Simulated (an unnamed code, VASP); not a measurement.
# Cross-check of TaS2 between VASP and the unnamed code

Aim: how closely do two programs agree when they are given the same cell, functional and k mesh? Of the first pair: The structure shown is the start of the unnamed-code relaxation below; VASP solves that cell, so the two are compared at the walk's first step.

Program: the unnamed code. Level of theory: plane waves, with VASP 6.6.1 beside it; PBEsol. Results are calculated unless marked as measured.

### Step 1. Starting point

The cell holds 3 atoms: 1 Ta and 2 S. Cell: a = 3.458 Å, b = 3.458 Å, c = 29.617 Å, α = 90.0°, β = 90.0°, γ = 120.0°. Vacuum lies along c. The height across the vacuum is the one that the program set for its solve, not the one typed.

### Step 2. The unnamed code: relaxation, PBEsol

The unnamed code runs on its default PAW (the set named soft_2) files.

The two programs are compared at the cell with which this relaxation starts, whose forces are those of its first step.

Contents of input.yaml:

```yaml
crystal:
  lattice:
    - [3.458, 0.0, 0.0]
    - [-1.729, 2.9947158463, 0.0]
    - [0.0, 0.0, 18.9085932453]
  atoms:
    - { symbol: Ta, position: [0.0, 0.0, 0.5] }
    - { symbol: S, position: [0.3333333333, 0.6666666667, 0.5769119418] }
    - { symbol: S, position: [0.6666666667, 0.3333333333, 0.4230880582] }
  periodic: [true, true, false]
kpoints:
  mp_grid: { grid: [9, 9, 1] }
hamiltonian:
  xc: pbesol
scf:
  occupations: { method: fermi_dirac, width: 0.02 }
relax:
  f_tol: 0.01
  max_steps: 80
  cell: {}
output:
  write_density: true
  write_potential: true
  elf: true
  volumetric_format: npy
```

Started as:

```
$ dft run input.yaml --threads 4 --pin off --max-ram 14745MiB --backend cpu --events-out ev --progress --plain --runs-dir out
```

Numbers of over 12 decimals in the logs are rounded to 6 here.

The log of the run:

```text
Warning: crystal.periodic: the lattice vector that does not repeat stood 0.000° off the slab's normal, 18.909 Å along it as the deck builds it. The run solves the slab on a vector along the normal, 29.617 Å long, with every atom where it was (on the deck's vector they left 16.00 Å outside them, and the widest stretch free of ions among them is 1.45 Å). A fractional position that the run reports is one of the run's ce [...]
crystal.periodic: the lattice vector that does not repeat stood 0.000° off the slab's normal, 18.909 Å along it as the deck builds it. The run solves the slab on a vector along the normal, 29.617 Å long, with every atom where it was (on the deck's vector they left 16.00 Å outside them, and the widest stretch free of ions among them is 1.45 Å). A fractional position that the run reports is one of the run's cell, which [...]
Engine: dft, aarch64-unknown-linux-gnu
Pseudopotentials: kind: paw
Pseudopotential: Ta, paw, valence charge 13, recommended cutoff 420 eV (normal), Ta.paw
Pseudopotential: S, paw, valence charge 6, recommended cutoff 420 eV (normal), S.paw
Functional definition: PBEsol
  exchange = pbesol_x
  correlation = pbesol_c
Crystal: 3 atoms, lattice volume = 306.708 Å³
Basis set: ecut = 420 eV, 5973 PW (Γ), exchange–correlation on 48×48×400 points (8 copies of the dense FFT grid, shifted against one another)
Bands: 17, of which v1, the nominal top of the filled ones, is band 13 counted from 1 (12 counted from 0)
Symmetry: 12 space group operations
Space group: P-3m1 (ITA 164), of the structure as read, at distance tolerance 6.7e-5 Å
k-points: 12 of 81
Non-local potential: Ta, projectors of the file, l = 0: 3, l = 1: 2, l = 2: 2, l = 3: 1
Non-local potential: S, projectors of the file, l = 0: 2, l = 1: 2, l = 2: 2
PAW form: soft (Blöchl's): semilocal exchange-correlation on the pseudo side does not see the compensation charge
PAW frozen core: Ta, regenerated for the run's functional, and the local potential with it (the file was generated under x = pbe(κ = 0.804, μ = 0.219515), c = pbe(β = 0.066725))
PAW frozen core: S, regenerated for the run's functional, and the local potential with it (the file was generated under x = pbe(κ = 0.804, μ = 0.219515), c = pbe(β = 0.066725))
PAW one-centre angular grid: Ta, 590 points (default); XC on 64 Gauss nodes
PAW one-centre angular grid: S, 110 points (default); XC on 64 Gauss nodes
Initial density: superposition of atomic densities (neutral atoms: chi_scale 0, normalization atom), corrected by the library's trained network
Initial wavefunctions: pseudopotential atomic-orbital guess
Functional: x = pbesol(κ = 0.804, μ = 0.123457), c = pbesol(β = 0.046)
SCF iter   1: F=—  HF=-11579.401720 eV  |F-HF|=—  |Δ(HF+E_count)|=         —  Δρ=2.90e-3  dr2=5.84e-2  ethr=1.77e-3  ⟨swp⟩=14.0  Hψ=1981  notcnv=0
[...]
iter 1 solved again at ethr=1.79e-5 eV; its pass at ethr=3.10e-3 eV (dr2=4.47e-3 eV) is discarded
SCF iter   1: F=—  HF=-11579.509075 eV  |F-HF|=—  |Δ(HF+E_count)|=         —  Δρ=1.26e-3  dr2=4.95e-3  ethr=1.79e-5  ⟨swp⟩=4.3  Hψ=2119  notcnv=0
preconditioner: auto → LDOS  [insulator: Δε(μ)=0.218 eV  Ē_g=8.715 eV  σ=0.020 eV  W_gap=0.63  n_scr=16 (ndim 8)  ℏωp=9.1 eV  f_vac=0.768  D(μ)=3.48/eV (n_scr^D=12)  ε∞_Penn≈2.1  β→1.0]
SCF iter   2: F=—  HF=-11579.507842 eV  |F-HF|=—  |Δ(HF+E_count)|=   1.23e-3  Δρ=3.88e-4  dr2=2.94e-4  ethr=1.79e-5  ⟨swp⟩=2.5  Hψ=356  notcnv=0
SCF iter   3: F=—  HF=-11579.507869 eV  |F-HF|=—  |Δ(HF+E_count)|=   2.75e-5  Δρ=1.39e-4  dr2=1.01e-4  ethr=1.17e-6  ⟨swp⟩=3.1  Hψ=428  notcnv=0
SCF iter   4: F=—  HF=-11579.507858 eV  |F-HF|=—  |Δ(HF+E_count)|=   1.11e-5  Δρ=5.59e-5  dr2=1.75e-5  ethr=4.02e-7  ⟨swp⟩=3.1  Hψ=386  notcnv=0
SCF iter   5: F=—  HF=-11579.507860 eV  |F-HF|=—  |Δ(HF+E_count)|=   1.56e-6  Δρ=2.03e-5  dr2=1.52e-6  ethr=7.01e-8  ⟨swp⟩=2.9  Hψ=371  notcnv=0
SCF iter   6: F=-11579.507860 eV  HF=-11579.507860 eV  |F-HF|=3.89e-8  |Δ(HF+E_count)|=   4.07e-7  Δρ=4.57e-6  dr2=2.09e-7  ethr=1.20e-9  ⟨swp⟩=16.0  Hψ=2126  notcnv=0
SCF 3 converged in 6 iterations: F = -11579.507860 eV  dr2 = 2.09e-7
relax step   3: F+E_penalty+E_count = -11579.50785999 eV  Δ(F+E_penalty+E_count) = -3.029e-2 eV  max|allowed force component| = 2.414e-2 eV/Å  Δτ_max = 0.0537 Å  P = -0.498 N/m  Ω = 286.043 Å³  energy of the carried Pulay correction = +5.697e-4 eV  fix = [c, alpha, beta]  reactions: c -0.000 N/m  (6 SCF iters, dr2 threshold 3.00e-7 eV, accepted)
[...]
relax step   4: F+E_penalty+E_count = -11579.50883024 eV  Δ(F+E_penalty+E_count) = -9.703e-4 eV  max|allowed force component| = 2.736e-3 eV/Å  Δτ_max = 0.0029 Å  P = -0.052 N/m  Ω = 284.321 Å³  energy of the carried Pulay correction = +6.189e-4 eV  fix = [c, alpha, beta]  reactions: c -0.000 N/m  (5 SCF iters, dr2 threshold 3.00e-7 eV, accepted)
[...]
relax step   5: F+E_penalty+E_count = -11579.50884497 eV  Δ(F+E_penalty+E_count) = -1.473e-5 eV  max|allowed force component| = 9.175e-5 eV/Å  Δτ_max = 0.0003 Å  P = -0.001 N/m  Ω = 284.136 Å³  energy of the carried Pulay correction = +6.243e-4 eV  fix = [c, alpha, beta]  reactions: c -0.000 N/m  (5 SCF iters, dr2 threshold 3.99e-9 eV, accepted)
[...]
relax step   6: F+E_penalty+E_count = -11579.50839252 eV  Δ(F+E_penalty+E_count) = +4.524e-4 eV  max|allowed force component| = 2.743e-4 eV/Å  Δτ_max = 0.0000 Å  P = -0.007 N/m  Ω = 284.136 Å³  fix = [c, alpha, beta]  reactions: c -0.000 N/m  stress off target by 6.71e-3 N/m on what of the cell is left free  SCF on the basis re-selected at this cell (its energy is not comparable with the rows above)  (5 SCF iters)
basis re-selected at this cell: Δ(F+E_penalty+E_count) = +4.524e-4 eV, ΔP = -0.006 N/m vs the last step (what re-selecting the basis moved, of the pressure what is left beyond the Pulay correction that the steps carried, after the strain that the cell walked since its last selection, with what the two solves' SCF thresholds leave and, on support functions, any second-order correction that the steps lacked; it is no m [...]
SCF converged after 5 iterations
Free energy (F): -11579.508393 eV
Harris-Foulkes:  -11579.508393 eV  (|F-HF|=4.40e-10)
Internal energy: -11579.504450 eV  (E = F + TS)
E sigma→0 (E₀):  -11579.506421 eV
Entropy (-TS):   -0.003942 eV (-1.314 meV/atom)
Fermi energy:    -5.159072 eV
--- Per-component energies (eV) ---
  E_band       = -577.556109
  E_kinetic    = 580.229740
  E_local      = -36562.173517  (includes V_loc(G=0)·N_el)
  E_nonlocal   = 74.223498
  E_hartree    = 17917.221938
  E_xc         = -409.637501
  E_vxc        = -379.004968  (∫ρ·V_xc dr)
  E_paw        = -9440.904328  (= ΣΔE_a)
  E_vpaw       = -125.274621  (= ΣTr[D̂ρ^β])
  E_aug_tail   = 0.000145  (compensation charges beyond the density's cutoff)
  E_ewald      = 16261.198030
  E_core_change = 0.337545  (= ΣΔE_core)
  E_smearing   = -0.003942  (= −TS)
  E_closure    = 0.000000  (closes the sum)
  Σ components = -11579.508393   (vs F -11579.508393, Δ=0.00e0)
--- Forces (eV/Å), atoms counted from 1 ---
  atom   1  Ta     0.00000000    -0.00000000     0.00000000
  atom   2  S      0.00000000     0.00000000     0.00027433
  atom   3  S      0.00000000    -0.00000000    -0.00027433
  max |Σ_I F_I| component: 3.47e-18 eV/Å
--- 2D stress c σ (N/m, compression-positive) ---
       -0.006711       0.000000      -0.000000
        0.000000      -0.006711       0.000000
       -0.000000       0.000000      -0.000000
  P = ½ c Tr σ = -0.0067 N/m
--- Band table (eV; the first three rows and the last of 12) ---
  k-point 0: bands = [... 9 lower, -7.7503, -5.7138, -5.7138, -4.9704, -4.9704, -4.7568, -0.9938, -0.9938]
  k-point 1: bands = [... 9 lower, -7.3326, -6.9997, -6.3657, -5.0183, -4.2730, -4.2169, -1.5259, -1.0433]
  k-point 2: bands = [... 9 lower, -8.6879, -7.1285, -6.9538, -5.5120, -3.5956, -3.5316, -1.6446, -0.9544]
  k-point 11: bands = [... 9 lower, -8.7042, -8.7042, -8.5650, -3.6244, -3.4363, -3.4363, -0.6207, -0.6207]
  the weakly bound empty levels are not read free of the cell's end (no_gap_told)
--- Relaxed structure (5 steps of the walk, 5 accepted, 1 SCFs on fresh bases) ---
  F+E_penalty+E_count = -11579.50839252 eV   max|allowed force component| = 2.743e-4 eV/Å   (the final SCF, on the basis selected at the relaxed cell)
  cell:  # Å, volume = 284.1360 Å³
    - [3.328327, 0.0, 0]
    - [-1.664163, 2.882415, 0]
    - [0, 0, 29.617186]
  atoms:
    - { symbol: Ta, position: [0, 0, 0.319217] }
    - { symbol: S, position: [0.333333, 0.666667, 0.370992] }
    - { symbol: S, position: [0.666667, 0.333333, 0.267441] }
```

Run time: 7.3 s. Hardware: 4 threads of Arm Neoverse V1, shared host; peak memory 0.57 GiB.

In the SCF lines HF is the Harris–Foulkes energy and dr2 the Hartree energy of the density residual, in eV; the loop may stop once dr2 is under the threshold and the program's other checks hold. Hψ counts applications of the Hamiltonian.

### Step 3. VASP: single point, PBEsol, start cell, pair 1

The same cell, functional, mesh and smearing now go to VASP, with its own data sets.

Lines of VASP's logs that name or quote its potential files are left out.

Contents of INCAR:

```
SYSTEM = TaS2
PREC = Accurate
ENCUT = 400
EDIFF = 1E-06
NELM = 120
ISMEAR = -1
SIGMA = 0.02
LREAL = .FALSE.
ALGO = Normal
GGA = PS
NBANDS = 17
LASPH = .TRUE.
LORBIT = 11
LWAVE = .FALSE.
LCHARG = .FALSE.
ISIF = 2
LDIPOL = .TRUE.
IDIPOL = 3
DIPOL = 0.5 0.5 0.319
LVHAR = .TRUE.
GGA_COMPAT = .FALSE.
NELMDL = -8
```

Contents of POSCAR:

```
TaS2
1.0
    3.4580000000      0.0000000000      0.0000000000
   -1.7290000000      2.9947160000      0.0000000000
    0.0000000000      0.0000000000     29.6171860000
Ta S
1 2
Direct
    0.0000000000      0.0000000000      0.3192165859
    0.3333332777      0.6666665554      0.3683196979
    0.6666667223      0.3333334446      0.2701134402
```

Contents of KPOINTS:

```
Automatic mesh
0
Gamma
9 9 1
0 0 0
```

PAW data sets: Ta_pv and S (PBE family, release 64).

Started as:

```
$ mpirun -np 1 vasp_std
```

The log of the run:

```text
[banner, memory and clock lines left out]
running    1 mpi-ranks, on    1 nodes
 distrk:  each k-point on    1 cores,    1 groups
 distr:  one band on    1 cores,    1 groups

 POSCAR found type information on POSCAR TaS
 POSCAR found :  2 types and       3 ions
|                                                                             |
|               ----> ADVICE to this user running VASP <----                  |
|                                                                             |
|     You enforced a specific xc type in the INCAR file but a different       |
|     [... a line on the potential file left out ...]
|     I HOPE YOU KNOW WHAT YOU ARE DOING!                                     |
|                                                                             |

 LDA part: xc-table for (Slater+PW92), standard interpolation
 POSCAR, INCAR and KPOINTS ok, starting setup
 FFT: planning ... GRIDC
 FFT: planning ... GRID_SOFT
 FFT: planning ... GRID
 WAVECAR not read
 entering main loop
       N       E                     dE             d eps       ncg     rms          rms(c)
DAV:   1     0.121192487072E+03    0.12119E+03   -0.89617E+03   528   0.780E+02
DAV:   2    -0.109604496563E+02   -0.13215E+03   -0.12964E+03   554   0.176E+02
DAV:   3    -0.258366612516E+02   -0.14876E+02   -0.14728E+02   554   0.603E+01
DAV:   4    -0.260550565090E+02   -0.21840E+00   -0.21800E+00   591   0.907E+00
DAV:   5    -0.260607276827E+02   -0.56712E-02   -0.56678E-02   591   0.134E+00
DAV:   6    -0.260609427870E+02   -0.21510E-03   -0.21504E-03   600   0.247E-01
DAV:   7    -0.260609537146E+02   -0.10928E-04   -0.10925E-04   624   0.536E-02
DAV:   8    -0.260609543202E+02   -0.60563E-06   -0.60561E-06   560   0.124E-02    0.185E+01
DAV:   9    -0.245215834588E+02    0.15394E+01   -0.65088E+00   504   0.156E+01    0.966E+00
DAV:  10    -0.244074113991E+02    0.11417E+00   -0.74153E-01   526   0.503E+00    0.283E+00
DAV:  11    -0.243960505332E+02    0.11361E-01   -0.99595E-02   550   0.197E+00    0.746E-01
DAV:  12    -0.243935933023E+02    0.24572E-02   -0.52270E-03   599   0.506E-01    0.319E-01
DAV:  13    -0.243926380608E+02    0.95524E-03   -0.38469E-03   566   0.383E-01    0.606E-02
DAV:  14    -0.243924886000E+02    0.14946E-03   -0.33682E-04   598   0.111E-01    0.625E-02
[...]
DAV:  18    -0.243927572838E+02   -0.37672E-04   -0.80421E-06   578   0.176E-02    0.109E-02
DAV:  19    -0.243928198740E+02   -0.62590E-04   -0.37551E-06   557   0.829E-03    0.696E-03
DAV:  20    -0.243928449343E+02   -0.25060E-04   -0.10561E-06   491   0.365E-03    0.537E-03
DAV:  21    -0.243928693365E+02   -0.24402E-04   -0.10599E-06   432   0.390E-03    0.200E-03
DAV:  22    -0.243928825007E+02   -0.13164E-04   -0.47331E-07   410   0.203E-03    0.415E-04
DAV:  23    -0.243928883274E+02   -0.58266E-05   -0.20618E-07   433   0.112E-03    0.307E-04
DAV:  24    -0.243928920641E+02   -0.37367E-05   -0.11411E-07   440   0.910E-04    0.232E-04
DAV:  25    -0.243928926981E+02   -0.63404E-06   -0.74728E-09   436   0.424E-04
   1 F= -.24392893E+02 E0= -.24390997E+02  d E =-.379068E-02
```

(Continued in part 2 of 2.)

[Lines on the potential files, build, host, timing and source positions are cut from VASP's logs without a mark.]

[Logs are printed without paths, hosts, clocks, repeated set-up lines and the standing remarks that a program may print on its own settings, such as how far it seeks lower states.]

[Hosts, paths, dates, database ids (printed as entryN), source tags and the programs' standing remarks are cut or masked in the printed files.]

[VASP runs that did not converge can be left out without a line of their own.]
